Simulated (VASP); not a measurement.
# TePd (a cell with a defect) in VASP: notebook, part 2 of 3

VASP 6.6.1.

**3. Single point, PBE**

File INCAR:

```
PREC = Accurate
ENCUT = 520
EDIFF = 1E-6
ISMEAR = -1
SIGMA = 0.1
LREAL = False
LASPH = True
NELM = 100
ALGO = Normal
ISIF = 2
LWAVE = False
LCHARG = False
GGA = PE
NBANDS = 42
```

File KPOINTS:

```
regular mesh
0
Gamma
  2 4 3
```

File POSCAR:

```
TePd
1.0
    6.4362460000      3.5849820000      0.1769210000
   -2.1163360000      3.5346140000      0.0197830000
    0.1073280000      0.0931710000      5.6432670000
Te Pd
4 4
Direct
    0.9694412748      0.0369592407      0.0095934351
    0.2038872608      0.4828601372      0.2908162311
    0.6298808172      1.0136692707      0.2545643218
    0.7871916016      0.4829053871      0.7295417632
    0.4963280941      0.4961727807      0.9634914228
    0.0913802693      0.9698676262      0.4380299603
    0.5029770836      0.4980146902      0.4791030739
    0.3282500626      1.0046674072      0.7656776359
```

Potentials or basis: VASP PAW PBE potentials, release 64 (Te, Pd).

Run with:

```console
$ cat potpaw_PBE.64/Te/POTCAR potpaw_PBE.64/Pd/POTCAR > POTCAR
$ mpirun -np 1 vasp_std > vasp.out
```

OUTCAR:

```text
PREC = Accurate
   ENCUT = 520
   EDIFF = 1E-6
   ISMEAR = -1
   LREAL = False
   LASPH = True
   NELM = 100
   ISIF = 2
   GGA = PE

 ion  position               nearest neighbor table
   1  0.969  0.037  0.010-   6 2.64   3 2.80   4 2.83   8 2.93   2 3.00   4 3.10   6 3.32   2 3.34

   2  0.204  0.483  0.291-   6 2.34   6 2.37   7 2.49   5 2.77   1 3.00   1 3.34   8 3.49
   3  0.630  0.014  0.255-   7 2.55   7 2.59   1 2.80   5 2.80   5 2.88   4 3.54   8 3.55   4 3.64

   4  0.787  0.483  0.730-   5 2.46   7 2.59   1 2.83   1 3.10   6 3.33   6 3.49   3 3.54   3 3.64

   5  0.496  0.496  0.963-   4 2.46   8 2.63   8 2.72   7 2.73   2 2.77   3 2.80   3 2.88   7 2.91

   6  0.091  0.970  0.438-   2 2.34   2 2.37   8 2.61   1 2.64   1 3.32   4 3.33   4 3.49
   7  0.503  0.498  0.479-   2 2.49   3 2.55   4 2.59   3 2.59   5 2.73   8 2.82   5 2.91   8 2.94

   8  0.328  0.005  0.766-   6 2.61   5 2.63   5 2.72   7 2.82   1 2.93   7 2.94   2 3.49   3 3.55

  LATTYP: Found a triclinic cell.
 ALAT       =     9.0624988663
 B/A-ratio  =     0.6229028610
 C/A-ratio  =     0.4545988586
 COS(alpha) =     0.0091940766
 COS(beta)  =     0.0310708987
 COS(gamma) =     0.5833546840

  Lattice vectors:

 A1 = (  -6.3289180000,  -3.4918110000,   5.4663460000)
 A2 = (   0.1073280000,   0.0931710000,   5.6432670000)
 A3 = (  -2.1163360000,   3.5346140000,   0.0197830000)

Analysis of symmetry for initial positions (statically):
=====================================================================
 Subroutine PRICEL returns:
 Original cell was already a primitive cell.

 Routine SETGRP: Setting up the symmetry group for a
 triclinic supercell.

 Subroutine GETGRP returns: Found  1 space group operations
 (whereof  1 operations were pure point group operations)
 out of a pool of  2 trial point group operations.

The static configuration has the point symmetry C_1 .

[... 136 lines left out ...]
  Thomas-Fermi vector in A             =   2.315882
   LORBIT       =      0    0 simple, 1 ext, 2 COOP (PROOUT), +10 PAW based schemes
   GGA     = PE    functional components
   LHFCALC =     F    Hartree Fock is set to
   AEXX    =    0.0000 exact exchange contribution
   IVDW    =     0    specifies the selected vdW correction
   LEPSILON=     F    determine dielectric tensor
   LRPA    =     F    only Hartree local field effects (RPA)
 non-spin polarized calculation
  energy-cutoff  :      520.00
  volume of cell :      171.09
 maximum number of plane-waves:      4618
 NGX is ok and might be reduce to    56
   NGX = 27   NGY = 15   NGZ = 21

 number of electron      63.9999998 magnetization

 Free energy of the ion-electron system (eV)
  ---------------------------------------------------
  ext. energy  EPLUGINS =         0.00000000
  ---------------------------------------------------
  free energy    TOTEN  =       -32.11170557 eV

  energy without entropy =      -31.98343096  energy(sigma->0) =      -32.04756826

 E-fermi :   9.0974     XC(G=0): -11.0107

 val. band max:        9.0882385400   @ k =  -0.0000   0.2500   0.0000
 cond. band min:       9.1377083570   @ k =  -0.0000   0.5000   0.3333
 fundamental gap:      0.0494698170
 Fermi energy:         9.0974193094

 k-point     1 :       0.0000    0.0000    0.0000
  band No.  band energies     occupation
      1      -5.3533      2.00000
      2      -3.5546      2.00000
      3      -2.8341      2.00000
      4      -2.0073      2.00000
      5       2.3606      2.00000
      6       3.0223      2.00000
[... 619 lines left out ...]
     41      14.5612      0.00000
     42      14.8468      0.00000

------------------------ aborting loop because EDIFF is reached ----------------------------------------

  FORCE on cell =-STRESS in cart. coord.  units (eV):
  Direction    XX          YY          ZZ          XY          YZ          ZX
  --------------------------------------------------------------------------------------
  -------------------------------------------------------------------------------------
  Total       18.6205562     19.3847000     13.0971049     -1.8781471      1.3836458      1.7111446
  in kB      174.3710287    181.5268058    122.6470160    -17.5877902     12.9570641     16.0239057
  external PRESSURE =     159.5149502 kB  Pullay stress =       0.0000000 kB

 VOLUME and BASIS-vectors are now :
 -----------------------------------------------------------------------------
  energy-cutoff  :      520.00
  volume of cell :      171.09
      direct lattice vectors                 reciprocal lattice vectors
     6.436246000  3.584982000  0.176921000     0.116574499  0.069817376 -0.003369797
    -2.116336000  3.534614000  0.019783000    -0.118150259  0.212181359 -0.001256066
     0.107328000  0.093171000  5.643267000    -0.003240518 -0.002932653  0.177312368

 POSITION                                       TOTAL-FORCE (eV/Angst)
 -----------------------------------------------------------------------------------
      6.16237      3.60696      0.22638         2.096562      0.357007     -0.930491
      0.32159      2.46475      1.68678         1.277754      0.700918     -2.128068
      4.05246      2.33014      1.54828        -0.597971     -0.763720     -0.347273
      4.12287      4.59692      4.26582         0.494382      1.017847     -1.492347
      2.24783      3.62288      5.53487        -1.133506     -0.260867      1.961017
     -1.41741      3.79652      2.50727        -2.224858     -1.000647      2.287011
      2.23474      3.60809      2.80255        -0.083313      0.269145      0.750080
      2.18500      1.26461      4.37909         0.170950     -0.319682     -0.099928
 -----------------------------------------------------------------------------------
    total drift:                               -0.000311     -0.000215      0.000291

  FREE ENERGIE OF THE ION-ELECTRON SYSTEM (eV)
  ---------------------------------------------------
  free  energy   TOTEN  =       -32.1117055668 eV

  energy  without entropy=      -31.9834309551  energy(sigma->0) =      -32.04756826
```

Run time: 70 s. Hardware: 1 thread of AMD EPYC 9R45 (Zen 5), shared host; peak memory 0.26 GiB.

What came out:

```yaml
Free_energy: -32.1117 eV
Pressure: 16.0 GPa
Largest_force: 3.344 eV/Å
Band_gap_on_the_k_mesh: none (metal or under the smearing width)
```

Forces in eV/Å, atoms in the order of the input:
```
Te   2.097  0.357 -0.930
Te   1.278  0.701 -2.128
Te  -0.598 -0.764 -0.347
Te   0.494  1.018 -1.492
Pd  -1.134 -0.261  1.961
Pd  -2.225 -1.001  2.287
Pd  -0.083  0.269  0.750
Pd   0.171 -0.320 -0.100
```

Stress tensor (GPa, compression positive):
```
17.44 -1.76  1.60
-1.76 18.15  1.30
 1.60  1.30 12.26
```

Caveat: the k mesh is coarse (spacing up to 0.43 Å⁻¹), so the values aren't converged; so large a pressure means that the cell lies far from this level's equilibrium, or that cutoff or potentials fall short. The run has no spin-orbit coupling, so splittings on Te are missing.

**4. Single point, PBE**

File INCAR:

```
SYSTEM = TePd
PREC = Accurate
ENCUT = 520
EDIFF = 1E-6
ISMEAR = -1
SIGMA = 0.1
LREAL = .FALSE.
LASPH = .TRUE.
NELM = 100
ALGO = Normal
ISIF = 2
LWAVE = .FALSE.
LCHARG = .FALSE.
GGA = PE
NBANDS = 42
```

File KPOINTS:

```
regular mesh
0
G
  2 4 3
  0 0 0
```

File POSCAR:

```
TePd
1.0
    6.4362460000      3.5849820000      0.1769210000
   -2.1163360000      3.5346140000      0.0197830000
    0.1073280000      0.0931710000      5.6432670000
Te Pd
4 4
Direct
    0.9724603235      0.0252518633     -0.0010662637
    0.1999991135      0.4828556976      0.2911020553
    0.6213248218      1.0275368752      0.2579930790
    0.7904950082      0.4795216265      0.7237957120
    0.4877958036      0.4889420191      0.9788294509
    0.0973886676      0.9693917725      0.4454781994
    0.5098603483      0.5027769473      0.4674672598
    0.3312307514      1.0090844163      0.7697439457
```

Potentials or basis: VASP PAW PBE potentials, release 64 (Te, Pd).

Run with:

```console
$ cat potpaw_PBE.64/Te/POTCAR potpaw_PBE.64/Pd/POTCAR > POTCAR
$ mpirun -np 1 vasp_std > vasp.out
```

OUTCAR:

```text
SYSTEM = TePd
   PREC = Accurate
   ENCUT = 520
   EDIFF = 1E-6
   ISMEAR = -1
   LREAL = .FALSE.
   LASPH = .TRUE.
   NELM = 100
   ISIF = 2
   GGA = PE

 ion  position               nearest neighbor table
   1  0.972  0.025  0.999-   6 2.74   4 2.83   8 2.89   3 2.91   2 3.04   4 3.06   6 3.23   2 3.31

   2  0.200  0.483  0.291-   6 2.33   6 2.37   7 2.53   5 2.69   1 3.04   1 3.31   8 3.51   3 3.68

   3  0.621  0.028  0.258-   7 2.44   7 2.55   5 2.70   5 2.91   1 2.91   4 3.49   8 3.51   4 3.67
                             2 3.68
   4  0.790  0.480  0.724-   7 2.58   5 2.60   1 2.83   1 3.06   6 3.31   6 3.47   3 3.49   3 3.67

   5  0.488  0.489  0.979-   8 2.58   4 2.60   2 2.69   3 2.70   8 2.75   7 2.77   7 2.88   3 2.91

   6  0.097  0.969  0.445-   2 2.33   2 2.37   8 2.58   1 2.74   1 3.23   4 3.31   4 3.47
   7  0.510  0.503  0.467-   3 2.44   2 2.53   3 2.55   4 2.58   5 2.77   5 2.88   8 2.89   8 3.00

   8  0.331  0.009  0.770-   6 2.58   5 2.58   5 2.75   7 2.89   1 2.89   7 3.00   3 3.51   2 3.51

  LATTYP: Found a triclinic cell.
 ALAT       =     9.0624988663
 B/A-ratio  =     0.6229028610
 C/A-ratio  =     0.4545988586
 COS(alpha) =     0.0091940766
 COS(beta)  =     0.0310708987
 COS(gamma) =     0.5833546840

  Lattice vectors:

 A1 = (  -6.3289180000,  -3.4918110000,   5.4663460000)
 A2 = (   0.1073280000,   0.0931710000,   5.6432670000)
 A3 = (  -2.1163360000,   3.5346140000,   0.0197830000)

Analysis of symmetry for initial positions (statically):
=====================================================================
 Subroutine PRICEL returns:
 Original cell was already a primitive cell.

 Routine SETGRP: Setting up the symmetry group for a
 triclinic supercell.

 Subroutine GETGRP returns: Found  1 space group operations
 (whereof  1 operations were pure point group operations)
 out of a pool of  2 trial point group operations.

The static configuration has the point symmetry C_1 .
[... 137 lines left out ...]
  Thomas-Fermi vector in A             =   2.315882
   LORBIT       =      0    0 simple, 1 ext, 2 COOP (PROOUT), +10 PAW based schemes
   GGA     = PE    functional components
   LHFCALC =     F    Hartree Fock is set to
   AEXX    =    0.0000 exact exchange contribution
   IVDW    =     0    specifies the selected vdW correction
   LEPSILON=     F    determine dielectric tensor
   LRPA    =     F    only Hartree local field effects (RPA)
 non-spin polarized calculation
  energy-cutoff  :      520.00
  volume of cell :      171.09
 maximum number of plane-waves:      4618
 NGX is ok and might be reduce to    56
   NGX = 27   NGY = 15   NGZ = 21

 number of electron      64.0000006 magnetization

 Free energy of the ion-electron system (eV)
  ---------------------------------------------------
  ext. energy  EPLUGINS =         0.00000000
  ---------------------------------------------------
  free energy    TOTEN  =       -32.20081923 eV

  energy without entropy =      -32.07374803  energy(sigma->0) =      -32.13728363

 E-fermi :   9.1037     XC(G=0): -11.0116

 val. band max:        9.0050150053   @ k =  -0.0000   0.5000   0.0000
 cond. band min:       9.1448393984   @ k =  -0.0000   0.5000   0.3333
 fundamental gap:      0.1398243932
 Fermi energy:         9.1037487976

 k-point     1 :       0.0000    0.0000    0.0000
  band No.  band energies     occupation
      1      -5.2443      2.00000
      2      -3.5360      2.00000
      3      -3.0180      2.00000
      4      -1.8227      2.00000
      5       2.3346      2.00000
      6       3.0168      2.00000
[... 619 lines left out ...]
     41      14.5426      0.00000
     42      14.8889      0.00000

------------------------ aborting loop because EDIFF is reached ----------------------------------------

  FORCE on cell =-STRESS in cart. coord.  units (eV):
  Direction    XX          YY          ZZ          XY          YZ          ZX
  --------------------------------------------------------------------------------------
  -------------------------------------------------------------------------------------
  Total       17.4964313     20.4822630     12.5245188     -4.4925572      2.5685304      1.5699481
  in kB      163.8442321    191.8048659    117.2850693    -42.0702699     24.0528413     14.7016808
  external PRESSURE =     157.6447224 kB  Pullay stress =       0.0000000 kB

 VOLUME and BASIS-vectors are now :
 -----------------------------------------------------------------------------
  energy-cutoff  :      520.00
  volume of cell :      171.09
      direct lattice vectors                 reciprocal lattice vectors
     6.436246000  3.584982000  0.176921000     0.116574499  0.069817376 -0.003369797
    -2.116336000  3.534614000  0.019783000    -0.118150259  0.212181359 -0.001256066
     0.107328000  0.093171000  5.643267000    -0.003240518 -0.002932653  0.177312368

 POSITION                                       TOTAL-FORCE (eV/Angst)
 -----------------------------------------------------------------------------------
      6.31277      3.66858      5.80980         1.896140      0.339302     -0.345182
      0.29660      2.45082      1.68770         1.322187      0.485443     -2.189490
      3.96841      2.34881      1.56639         0.594609     -0.856553     -1.050355
      4.15067      4.59627      4.23391        -0.276833      0.535817     -0.866071
      2.20986      3.56816      5.61977        -0.475190      0.493399      0.556341
     -1.37693      3.81707      2.55036        -2.477776     -1.014800      2.102514
      2.26771      3.64852      2.73819        -0.922135      0.480946      1.972307
      2.19527      1.29128      4.40265         0.338999     -0.463553     -0.180065
 -----------------------------------------------------------------------------------
    total drift:                               -0.000342     -0.000453      0.000692

  FREE ENERGIE OF THE ION-ELECTRON SYSTEM (eV)
  ---------------------------------------------------
  free  energy   TOTEN  =       -32.2008192300 eV

  energy  without entropy=      -32.0737480260  energy(sigma->0) =      -32.13728363
```

OSZICAR:

```text
N       E                     dE             d eps       ncg     rms          rms(c)
DAV:   1     0.372435163769E+03    0.37244E+03   -0.28490E+04  1176   0.136E+03
DAV:   2    -0.142621032160E+02   -0.38670E+03   -0.36523E+03  1318   0.277E+02
DAV:   3    -0.327964216546E+02   -0.18534E+02   -0.18015E+02  1340   0.581E+01
DAV:   4    -0.331230927800E+02   -0.32667E+00   -0.32565E+00  1328   0.799E+00
DAV:   5    -0.331311132901E+02   -0.80205E-02   -0.80188E-02  1380   0.130E+00    0.238E+01
DAV:   6    -0.325147573450E+02    0.61636E+00   -0.23630E+00  1272   0.158E+01    0.146E+01
DAV:   7    -0.330268863922E+02   -0.51213E+00   -0.56915E+00  1214   0.212E+01    0.997E+00
DAV:   8    -0.322541434835E+02    0.77274E+00   -0.11524E+00  1216   0.144E+01    0.233E+00
DAV:   9    -0.322063462114E+02    0.47797E-01   -0.56002E-01  1312   0.567E+00    0.158E+00
DAV:  10    -0.322023060778E+02    0.40401E-02   -0.47768E-02  1278   0.210E+00    0.143E+00
DAV:  11    -0.322014502124E+02    0.85587E-03   -0.26910E-03  1254   0.496E-01    0.939E-01
DAV:  12    -0.322010000501E+02    0.45016E-03   -0.23956E-03  1236   0.361E-01    0.234E-01
DAV:  13    -0.322008521164E+02    0.14793E-03   -0.75914E-04  1334   0.321E-01    0.107E-01
DAV:  14    -0.322008210430E+02    0.31073E-04   -0.19602E-04  1250   0.141E-01    0.879E-02
DAV:  15    -0.322008264710E+02   -0.54279E-05   -0.30637E-05  1306   0.397E-02    0.600E-02
DAV:  16    -0.322008215716E+02    0.48993E-05   -0.77692E-06  1240   0.245E-02    0.185E-02
DAV:  17    -0.322008189897E+02    0.25819E-05   -0.81539E-06  1184   0.243E-02    0.761E-03
DAV:  18    -0.322008192300E+02   -0.24025E-06   -0.88488E-07   610   0.648E-03
   1 F= -.32200819E+02 E0= -.32137284E+02  d E =-.127071E+00
```

It took 71 s on 1 thread of AMD EPYC 9R45 (Zen 5), shared host; peak memory 0.26 GiB.

What came out:

```
Free energy            : -32.2008 eV
Pressure               : 15.8 GPa
Largest force          : 3.404 eV/Å
Band gap on the k mesh : none (metal or under the smearing width)
```

Forces on the atoms (eV/Å):
```
Te   1.896  0.339 -0.345
Te   1.322  0.485 -2.189
Te   0.595 -0.857 -1.050
Te  -0.277  0.536 -0.866
Pd  -0.475  0.493  0.556
Pd  -2.478 -1.015  2.103
Pd  -0.922  0.481  1.972
Pd   0.339 -0.464 -0.180
```

Levels at points of the mesh, in eV from the Fermi level:
```csv
k point,band 29,band 30,band 31,band 32,band 33,band 34,band 35,band 36
"(0.00, 0.00, 0.00)",-0.84,-0.45,0.09,0.19,0.45,0.63,0.97,1.33
"(0.50, 0.00, 0.00)",-1.09,-0.68,-0.34,0.37,0.77,0.95,1.24,1.37
"(0.00, 0.50, 0.00)",-1.49,-1.17,-0.82,-0.60,-0.26,-0.10,0.80,0.92
"(0.50, 0.50, 0.00)",-1.30,-1.01,-0.98,-0.40,-0.12,0.12,1.08,1.81
```

Caveat: the k mesh is coarse (spacing up to 0.43 Å⁻¹), so the values aren't converged; so large a pressure means that the cell lies far from this level's equilibrium, or that cutoff or potentials fall short.

[end of part 2 of 3]
